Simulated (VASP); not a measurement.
# CuS (Pnma) in VASP: single point with r2SCAN

Aim: the single point of CuS with r2SCAN.

Everything below comes from runs of VASP 6.6.1. Logs are shortened: lines on timing, memory, paths and dates and some standing lists are left out, and cuts for length are marked.

## (1) The cell of the first run

The structure is orthorhombic, space group Pnma (No. 62). The conventional cell has a = 10.337 Å, b = 3.709 Å, c = 3.817 Å, α = 90.00°, β = 90.00°, γ = 90.00°. Within 3.4 Å of S (site symmetry m) lie 6 Cu at 2.35 to 3.22 Å and 4 S at 3.37 Å. Within 3.3 Å of Cu (site symmetry m) lie 6 S at 2.35 to 3.22 Å and 2 Cu at 3.20 Å.

## (2) Single point, r2SCAN

The input, POSCAR:

```
CuS
1.0
    3.8173167000      0.0000000000      0.0000000000
    0.0000000000     10.3366783300      0.0000000000
    0.0000000000      0.0000000000      3.7094161500
S Cu
4 4
Direct
    0.4810000000      0.8499000000      0.2500000000
    0.5190000000      0.1501000000      0.7500000000
    0.9810000000      0.6501000000      0.7500000000
    0.0190000000      0.3499000000      0.2500000000
    0.0765000000      0.1232000000      0.2500000000
    0.9235000000      0.8768000000      0.7500000000
    0.5765000000      0.3768000000      0.7500000000
    0.4235000000      0.6232000000      0.2500000000
```

The input, INCAR.step1:

```
SYSTEM = CuS
ALGO = Normal
EDIFF = 1E-4
ENCUT = 520
GGA = PE
ISMEAR = -1
LASPH = .TRUE.
LCHARG = .FALSE.
LREAL = .FALSE.
LWAVE = .TRUE.
NBANDS = 44
NELM = 80
PREC = Accurate
SIGMA = 0.1
```

The input, INCAR.step2:

```
SYSTEM = CuS
ALGO = Normal
EDIFF = 1E-7
ENCUT = 520
ISIF = 2
ISMEAR = -1
ISTART = 1
LASPH = .TRUE.
LCHARG = .FALSE.
LMIXTAU = .TRUE.
LREAL = .FALSE.
LWAVE = .FALSE.
METAGGA = R2SCAN
NBANDS = 44
NELM = 80
PREC = Accurate
SIGMA = 0.1
```

The input, KPOINTS:

```
k-points
0
G
  9 4 9
  0 0 0
```

Potentials or basis: VASP PAW PBE potentials, release 64 (S, Cu).

The run is started by

```console
$ cat potpaw_PBE.64/S/POTCAR potpaw_PBE.64/Cu/POTCAR > POTCAR
$ cp INCAR.step1 INCAR
$ mpirun -np 1 vasp_std > vasp.out
$ cp INCAR.step2 INCAR
$ mpirun -np 1 vasp_std > vasp.out
```

OUTCAR:

```text
SYSTEM = CuS
   EDIFF = 1E-7
   ENCUT = 520
   ISIF = 2
   ISMEAR = -1
   ISTART = 1
   LASPH = .TRUE.
   LREAL = .FALSE.
   METAGGA = R2SCAN
   NELM = 80
   PREC = Accurate

 ion  position               nearest neighbor table
   1  0.481  0.850  0.250-   8 2.35   6 2.52   6 2.52
   2  0.519  0.150  0.750-   7 2.35   5 2.52   5 2.52
   3  0.981  0.650  0.750-   6 2.35   8 2.52   8 2.52
   4  0.019  0.350  0.250-   5 2.35   7 2.52   7 2.52
   5  0.077  0.123  0.250-   4 2.35   2 2.52   2 2.52
   6  0.923  0.877  0.750-   3 2.35   1 2.52   1 2.52
   7  0.577  0.377  0.750-   2 2.35   4 2.52   4 2.52
   8  0.423  0.623  0.250-   1 2.35   3 2.52   3 2.52

  LATTYP: Found a simple orthorhombic cell.
 ALAT       =     3.7094161500
 B/A-ratio  =     1.0290882839
 C/A-ratio  =     2.7866051993

  Lattice vectors:

 A1 = (   0.0000000000,   0.0000000000,   3.7094161500)
 A2 = (   3.8173167000,   0.0000000000,   0.0000000000)
 A3 = (   0.0000000000,  10.3366783300,   0.0000000000)

Analysis of symmetry for initial positions (statically):
=====================================================================
 Subroutine PRICEL returns:
 Original cell was already a primitive cell.

 Routine SETGRP: Setting up the symmetry group for a
 simple orthorhombic supercell.

 Subroutine GETGRP returns: Found  8 space group operations
 (whereof  2 operations were pure point group operations)
 out of a pool of  8 trial point group operations.

The static configuration has the point symmetry S_2 .
 The point group associated with its full space group is D_2h.

Analysis of symmetry for dynamics (positions and initial velocities):
=====================================================================
 Subroutine PRICEL returns:
 Original cell was already a primitive cell.

 Routine SETGRP: Setting up the symmetry group for a
 simple orthorhombic supercell.

 Subroutine GETGRP returns: Found  8 space group operations
 (whereof  2 operations were pure point group operations)
 out of a pool of  8 trial point group operations.

The dynamic configuration has the point symmetry S_2 .
 The point group associated with its full space group is D_2h.

 Subroutine INISYM returns: Found  8 space group operations
 (whereof  2 operations are pure point group operations),
 and found     1 'primitive' translations

----------------------------------------------------------------------------------------

                                     Primitive cell

  volume of cell :     146.3675

  direct lattice vectors                    reciprocal lattice vectors
     3.817316700  0.000000000  0.000000000     0.261964117  0.000000000  0.000000000
     0.000000000 10.336678330  0.000000000     0.000000000  0.096742877  0.000000000
     0.000000000  0.000000000  3.709416150     0.000000000  0.000000000  0.269584204

  length of vectors
     3.817316700 10.336678330  3.709416150     0.261964117  0.096742877  0.269584204

  position of ions in fractional coordinates (direct lattice)
     0.481000000  0.849900000  0.250000000
     0.519000000  0.150100000  0.750000000
     0.981000000  0.650100000  0.750000000
     0.019000000  0.349900000  0.250000000
     0.076500000  0.123200000  0.250000000
     0.923500000  0.876800000  0.750000000
     0.576500000  0.376800000  0.750000000
     0.423500000  0.623200000  0.250000000

  ion indices of the primitive-cell ions
   primitive index   ion index
                 1           1
                 2           2
                 3           3
                 4           4
                 5           5
                 6           6
                 7           7
                 8           8

----------------------------------------------------------------------------------------

 KPOINTS: k-points

Automatic generation of k-mesh.
 Grid dimensions read from file:
 generate k-points for:    9    4    9

 Generating k-lattice:

  Cartesian coordinates                     Fractional coordinates (reciprocal lattice)
     0.029107124  0.000000000  0.000000000     0.111111111  0.000000000  0.000000000
     0.000000000  0.024185719  0.000000000     0.000000000  0.250000000  0.000000000
     0.000000000  0.000000000  0.029953800     0.000000000  0.000000000  0.111111111

  Length of vectors
     0.029107124  0.024185719  0.029953800

  Shift w.r.t. Gamma in fractional coordinates (k-lattice)
     0.000000000  0.000000000  0.000000000

 Subroutine IBZKPT returns following result:
 ===========================================

 Found     75 irreducible k-points:

 Following reciprocal coordinates:
            Coordinates               Weight
  0.000000  0.000000  0.000000      1.000000
  0.111111  0.000000  0.000000      2.000000
  0.222222  0.000000  0.000000      2.000000
  0.333333  0.000000  0.000000      2.000000
  0.444444  0.000000  0.000000      2.000000
  0.000000  0.250000  0.000000      2.000000
[... 16 lines left out ...]
  0.222222  0.250000  0.111111      8.000000
  0.333333  0.250000  0.111111      8.000000
 [... further k-points ...]
   k-points           NKPTS =     75   k-points in BZ     NKDIM =     75   number of bands    NBANDS=     44
   number of dos      NEDOS =    301   number of ions     NIONS =      8
   total plane-waves  NPLWV =  62720
   dimension x,y,z NGX =    28 NGY =   80 NGZ =   28
   dimension x,y,z NGXF=    56 NGYF=  160 NGZF=   56
   ions per type =               4   4
   NGX,Y,Z   is equivalent  to a cutoff of  12.19, 12.87, 12.55 a.u.
   NGXF,Y,Z  is equivalent  to a cutoff of  24.39, 25.73, 25.10 a.u.
 SYSTEM =  CuS
   PREC   = accura    normal or accurate (medium, high low for compatibility)
   ISTART =      1    job   : 0-new  1-cont  2-samecut
   ICHARG =      0    charge: 1-file 2-atom 10-const
   ISPIN  =      1    spin polarized calculation?
   LNONCOLLINEAR =      F non collinear calculations
   LSORBIT =      F    spin-orbit coupling
   LASPH  =      T    aspherical Exc in radial PAW
   ENCUT  =  520.0 eV  38.22 Ry    6.18 a.u.   7.10 19.22  6.90*2*pi/ulx,y,z
   NELM   =     80;   NELMIN=  2; NELMDL=  0     # of ELM steps
   EDIFF  = 0.1E-06   stopping-criterion for ELM
   LREAL  =      F    real-space projection
   EDIFFG = 0.1E-05   stopping-criterion for IOM
   NSW    =      0    number of steps for IOM
   IBRION =     -1    ionic relax: 0-MD 1-quasi-New 2-CG
   NFREE  =      0    steps in history (QN), initial steepest desc. (CG)
   ISIF   =      2    stress and relaxation
   ISYM   =      2    0-nonsym 1-usesym 2-fastsym
   POTIM  = 0.5000    time-step for ionic-motion
   TEBEG  =    0.0;   TEEND  =   0.0 temperature during run
   PSTRESS=    0.0 pullay stress
   NELECT =      68.0000    total number of electrons
   NUPDOWN=      -1.0000    fix difference up-down
   EMIN   =  10.00;   EMAX   =-10.00  energy-range for DOS
   EFERMI =   0.00;   METHOD = LEGACY
   ISMEAR =    -1;   SIGMA  =   0.10  broadening in eV -4-tet -1-fermi 0-gaus
   EFERMI_NEDOS =   21; number of points for ismear=-14 and -15
   IALGO  =     38    algorithm
   IMIX   =      4    mixing-type and parameters
     AMIX     =   0.40;   BMIX     =  1.00
     AMIX_MAG =   1.60;   BMIX_MAG =  1.00
  volume/ion in A,a.u.               =      18.30       123.47
  Fermi-wavevector in a.u.,A,eV,Ry     =   1.267933  2.396045 21.873453  1.607653
  Thomas-Fermi vector in A             =   2.401054
   LORBIT       =      0    0 simple, 1 ext, 2 COOP (PROOUT), +10 PAW based schemes
   METAGGA = R2SCAN    functional components
   LHFCALC =     F    Hartree Fock is set to
   AEXX    =    0.0000 exact exchange contribution
   IVDW    =     0    specifies the selected vdW correction
   LEPSILON=     F    determine dielectric tensor
   LRPA    =     F    only Hartree local field effects (RPA)
 non-spin polarized calculation
  energy-cutoff  :      520.00
  volume of cell :      146.37
 maximum number of plane-waves:      3962
   NGX = 15   NGY = 39   NGZ = 13

 number of electron      68.0000054 magnetization

 Free energy of the ion-electron system (eV)
  ---------------------------------------------------
  ext. energy  EPLUGINS =         0.00000000
  ---------------------------------------------------
  free energy    TOTEN  =       -73.48840731 eV

  energy without entropy =      -73.24572464  energy(sigma->0) =      -73.36706598

 E-fermi :   4.0540     XC(G=0): -10.7759

 val. band max:        4.0488952793   @ k =   0.4444   0.0000   0.2222
 cond. band min:       4.0542649652   @ k =   0.1111   0.0000   0.3333
 fundamental gap:      0.0053696859
 Fermi energy:         4.0540438617

 k-point     1 :       0.0000    0.0000    0.0000
  band No.  band energies     occupation
      1      -9.9513      2.00000
      2      -9.5890      2.00000
      3      -8.6095      2.00000
      4      -8.1084      2.00000
      5      -0.6190      2.00000
      6      -0.1987      2.00000
[... 36 lines left out ...]
     43      11.0027      0.00000
     44      12.6993      0.00000

 k-point     2 :       0.1111    0.0000    0.0000
  band No.  band energies     occupation
      1      -9.8799      2.00000
      2      -9.5202      2.00000
      3      -8.5951      2.00000
      4      -8.1080      2.00000
      5      -0.5872      2.00000
      6      -0.5066      2.00000
[... 36 lines left out ...]
     43      11.1469      0.00000
     44      11.8639      0.00000

 k-point     3 :       0.2222    0.0000    0.0000
  band No.  band energies     occupation
      1      -9.6771      2.00000
      2      -9.3239      2.00000
      3      -8.5757      2.00000
      4      -8.1267      2.00000
      5      -1.1138      2.00000
      6      -0.5541      2.00000
[... 36 lines left out ...]
     43      11.4901      0.00000
     44      11.7680      0.00000

 k-point     4 :       0.3333    0.0000    0.0000
  band No.  band energies     occupation
      1      -9.3781      2.00000
      2      -9.0325      2.00000
      3      -8.6132      2.00000
      4      -8.2132      2.00000
      5      -1.5934      2.00000
      6      -0.8497      2.00000
[... 882 lines left out ...]
     43      11.4012      0.00000
     44      11.8122      0.00000

 k-point    23 :       0.2222    0.2500    0.1111
  band No.  band energies     occupation
      1      -9.5671      2.00000
      2      -9.3332      2.00000
      3      -8.4648      2.00000
      4      -8.1759      2.00000
      5      -0.9727      2.00000
      6      -0.5205      2.00000
[... 36 lines left out ...]
     43      11.3975      0.00000
     44      11.7217      0.00000

 k-point    24 :       0.3333    0.2500    0.1111
  band No.  band energies     occupation
      1      -9.2814      2.00000
      2      -9.0597      2.00000
      3      -8.4990      2.00000
      4      -8.2468      2.00000
      5      -1.3824      2.00000
      6      -0.7519      2.00000
[... 36 lines left out ...]
     43      11.0924      0.00000
     44      11.5011      0.00000

 [... further k-points ...]
[... 5 lines left out ...]
  --------------------------------------------------------------------------------------
  -------------------------------------------------------------------------------------
  Total      -14.0376026     -7.9914343    -11.7828787      0.0000000      0.0000000      0.0000000
  in kB     -153.6592724    -87.4763320   -128.9784751      0.0000000      0.0000000      0.0000000
  external PRESSURE =    -123.3713599 kB  Pullay stress =       0.0000000 kB

 VOLUME and BASIS-vectors are now :
 -----------------------------------------------------------------------------
  energy-cutoff  :      520.00
  volume of cell :      146.37
      direct lattice vectors                 reciprocal lattice vectors
     3.817316700  0.000000000  0.000000000     0.261964117  0.000000000  0.000000000
     0.000000000 10.336678330  0.000000000     0.000000000  0.096742877  0.000000000
     0.000000000  0.000000000  3.709416150     0.000000000  0.000000000  0.269584204

 POSITION                                       TOTAL-FORCE (eV/Angst)
 -----------------------------------------------------------------------------------
      1.83613      8.78514      0.92735         0.041421      0.527208      0.000000
      1.98119      1.55154      2.78206        -0.041421     -0.527208      0.000000
      3.74479      6.71987      2.78206         0.041421     -0.527208      0.000000
      0.07253      3.61680      0.92735        -0.041421      0.527208      0.000000
      0.29202      1.27348      0.92735         0.229077      0.524415     -0.000000
      3.52529      9.06320      2.78206        -0.229077     -0.524415      0.000000
      2.20068      3.89486      2.78206         0.229077     -0.524415     -0.000000
      1.61663      6.44182      0.92735        -0.229077      0.524415     -0.000000
 -----------------------------------------------------------------------------------
    total drift:                               -0.000000      0.000000     -0.000000

  FREE ENERGIE OF THE ION-ELECTRON SYSTEM (eV)
  ---------------------------------------------------
  free  energy   TOTEN  =       -73.4884073130 eV

  energy  without entropy=      -73.2457246380  energy(sigma->0) =      -73.36706598
```

It took 41 min on 1 thread of Oxide Virtual Turin-like, shared host; peak memory 0.46 GiB.

Results:

```
Free energy            : -73.4884 eV
Pressure               : -12.3 GPa
Largest force          : 0.572 eV/Å
Band gap on the k mesh : zero (bands 34 and 35 overlap by 1.57 eV)
```

Forces in eV/Å, atoms in the order of the input:
```
S    0.041  0.527  0.000
S   -0.041 -0.527  0.000
S    0.041 -0.527  0.000
S   -0.041  0.527  0.000
Cu   0.229  0.524  0.000
Cu  -0.229 -0.524  0.000
Cu   0.229 -0.524  0.000
Cu  -0.229  0.524  0.000
```

Stress tensor (GPa, compression positive):
```
-15.37   0.00   0.00
  0.00  -8.75   0.00
  0.00   0.00 -12.90
```

Caveat: the stress differs along the axes, from -15 to -9 GPa; the PAW data sets were made with another functional, which shifts forces and pressure a little.
